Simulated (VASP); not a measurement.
Calculation: PBE GGA with D4 dispersion, VASP's PBE PAW potentials (set 64) (plane waves; VASP).

The input files of a VASP run:

### POSCAR
```
Ni
1.7400830
  0.0000000000   0.9999997651   0.9999997651
  0.9999997651   0.0000000000   0.9999997651
  0.9999997651   0.9999997651   0.0000000000
Ni
1
Cartesian
  0.0000000000   0.0000000000   0.0000000000
```

File KPOINTS:
```
k-points along high-symmetry lines
15
Line-mode
Reciprocal
  0.000000   0.000000   0.000000 ! GAMMA
  0.500000   0.000000   0.500000 ! X

  0.500000   0.000000   0.500000 ! X
  0.625000   0.250000   0.625000 ! U

  0.375000   0.375000   0.750000 ! K
  0.000000   0.000000   0.000000 ! GAMMA

  0.000000   0.000000   0.000000 ! GAMMA
  0.500000   0.500000   0.500000 ! L

  0.500000   0.500000   0.500000 ! L
  0.500000   0.250000   0.750000 ! W

  0.500000   0.250000   0.750000 ! W
  0.500000   0.000000   0.500000 ! X
```

**INCAR**
```
MAGMOM = 0.6
IVDW = 13   ! D4
GGA = PE   ! PBE
LWAVE = .FALSE.
ENCUT = 520   ! plane-wave cut-off (eV)
LCHARG = .FALSE.
SYSTEM = Ni
PREC = Accurate
SIGMA = 0.05
EDIFF = 1E-7   ! SCF stop (eV)
LREAL = .FALSE.
ISPIN = 2   ! spin-polarised
LMAXMIX = 4
LASPH = .TRUE.
ALGO = Normal   ! blocked Davidson
ICHARG = 11   ! fixed density
LORBIT = 11
ISMEAR = 0   ! Gaussian
NELM = 100
```

POTCAR, in this order: Ni (PBE.64 set). Program: vasp_std. Read from the step before: CHGCAR.

Output of the run:

### OSZICAR
```
       N       E                     dE             d eps       ncg     rms          rms(c)
DAV:   1     0.241082513186E+02    0.24108E+02   -0.49693E+03  3280   0.147E+03
DAV:   2    -0.545753949671E+01   -0.29566E+02   -0.28331E+02  3288   0.170E+02
DAV:   3    -0.586696582477E+01   -0.40943E+00   -0.40907E+00  3973   0.267E+01
DAV:   4    -0.587017971916E+01   -0.32139E-02   -0.32135E-02  3902   0.194E+00
DAV:   5    -0.587025545709E+01   -0.75738E-04   -0.75738E-04  3945   0.239E-01
DAV:   6    -0.587025772213E+01   -0.22650E-05   -0.22646E-05  4175   0.333E-02
DAV:   7    -0.587025777569E+01   -0.53556E-07   -0.53510E-07  3664   0.362E-03
   1 F= -.63387596E+01 E0= -.63373404E+01  d E =-.283840E-02  mag=     0.6067
```

OUTCAR:
```



 magnetization (x)

# of ion       s       p       d       tot
------------------------------------------
    1       -0.005  -0.019   0.830   0.807
```
(Selected blocks of OUTCAR.)

### OUTCAR
```
 val. band max:        9.8917235418   @ k =   0.5089   0.0179   0.5089

 cond. band min:       9.8957817927   @ k =   0.5000   0.0000   0.5000



 spin component 1

 k-point     1 :       0.0000    0.0000    0.0000
  band No.  band energies     occupation
      1       0.6033      1.00000
      2       7.3283      1.00000
      3       7.3283      1.00000
      4       7.3283      1.00000
      5       8.5633      1.00000
      6       8.5633      1.00000
      7      33.8327      0.00000
      8      37.9468      0.00000
      9      37.9468      0.00000

 k-point     2 :       0.0357    0.0000    0.0357
  band No.  band energies     occupation
      1       0.6717      1.00000
      2       7.3030      1.00000
      3       7.3478      1.00000
      4       7.3478      1.00000
      5       8.5399      1.00000
      6       8.5723      1.00000
      7      33.6906      0.00000
      8      37.3271      0.00000
      9      37.3375      0.00000

 k-point     3 :       0.0714    0.0000    0.0714
  band No.  band energies     occupation
      1       0.8753      1.00000
      2       7.2287      1.00000
      3       7.4059      1.00000
      4       7.4059      1.00000
      5       8.4717      1.00000
      6       8.5990      1.00000
      7      33.3236      0.00000
      8      36.0984      0.00000
      9      36.0986      0.00000

 k-point     4 :       0.1071    0.0000    0.1071
  band No.  band energies     occupation
      1       1.2096      1.00000
      2       7.1101      1.00000
      3       7.5017      1.00000
      4       7.5017      1.00000
      5       8.3650      1.00000
      6       8.6421      1.00000
      7      32.8453      0.00000
      8      34.7331      0.00000
      9      34.7331      0.00000

 k-point     5 :       0.1429    0.0000    0.1429
  band No.  band energies     occupation
      1       1.6659      1.00000
      2       6.9545      1.00000
...
```

The density is held fixed in this step, so its total energy and stress have no physical meaning. The occupations and the site moment (0.807) come from the k-points of the band path alone, not from a mesh over the whole zone, so that moment isn't the one of the crystal. Ni is a metal: the printed band maximum and minimum don't bound a gap.

The compound is Ni in the fcc structure. It was relaxed first.
